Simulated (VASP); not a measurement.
Method: LDA (Ceperley-Alder, Perdew-Zunger), VASP's LDA PAW potentials (set 64) (plane waves; VASP).

The input files of a VASP run:

### INCAR
```
! general
SYSTEM =Fe
PREC   =Accurate
ENCUT  =500   ! plane-wave cut-off (eV)
LREAL  =.False.
LASPH  =.True.   ! aspherical one-centre terms

! electronic loop
EDIFF  =1E-6
NELM   =100
ALGO   =Normal
LMAXMIX=4   ! l cut-off of mixed one-centre charges

! smearing
ISMEAR =1   ! Methfessel-Paxton
SIGMA  =0.1

! spin
ISPIN  =2
MAGMOM =2.0

! ions
IBRION =2   ! conjugate gradients
NSW    =40   ! most ionic steps
ISIF   =3
EDIFFG =-0.02   ! ionic stop
PSTRESS=100   ! kbar

! output
LWAVE  =.False.
LCHARG =.False.
LORBIT =10
```

KPOINTS:
```
Automatic mesh
0
Gamma
19 19 19
0 0 0
```

### POSCAR
```
Fe
1.0
 -1.3563952851   1.3563952851   1.3563952851
  1.3563952851  -1.3563952851   1.3563952851
  1.3563952851   1.3563952851  -1.3563952851
Fe
1
Cartesian
  0.0000000000   0.0000000000   0.0000000000
```

POTCAR, in this order: Fe (LDA.64 set). Program: vasp_std.

**Question.** Estimate the energy per atom (σ→0), cell moment, band gap (on the k-mesh).

**Answer.** 
- energy per atom (σ→0): -9212 meV/atom
- cell moment: 1.85 μB
- band gap (on the k-mesh): none (metal, semimetal or under 0.01 eV)

OSZICAR:
```
...
DAV:   7    -0.923349049308E+01    0.48425E-01   -0.43885E-01  8414   0.118E+01    0.290E+00
DAV:   8    -0.922121518387E+01    0.12275E-01   -0.49317E-03  9724   0.667E-01    0.141E+00
DAV:   9    -0.921179652592E+01    0.94187E-02   -0.51985E-03  9886   0.593E-01    0.325E-01
DAV:  10    -0.921167623641E+01    0.12029E-03   -0.74242E-04  8728   0.442E-01    0.109E-01
DAV:  11    -0.921166352999E+01    0.12706E-04   -0.10323E-04  8410   0.188E-01    0.201E-02
DAV:  12    -0.921166693982E+01   -0.34098E-05   -0.21747E-06  4724   0.227E-02    0.998E-03
DAV:  13    -0.921166791151E+01   -0.97169E-06   -0.10902E-06  4219   0.177E-02
   1 F= -.85886390E+01 E0= -.85886323E+01  d E =-.858864E+01  mag=     1.8524
```

The compound is Fe in the bcc structure. It was relaxed first under an external pressure of 10 GPa. With PSTRESS set, F and E0 in the last line of OSZICAR include the PV term, so they are enthalpies; the energy in the answer leaves it out.
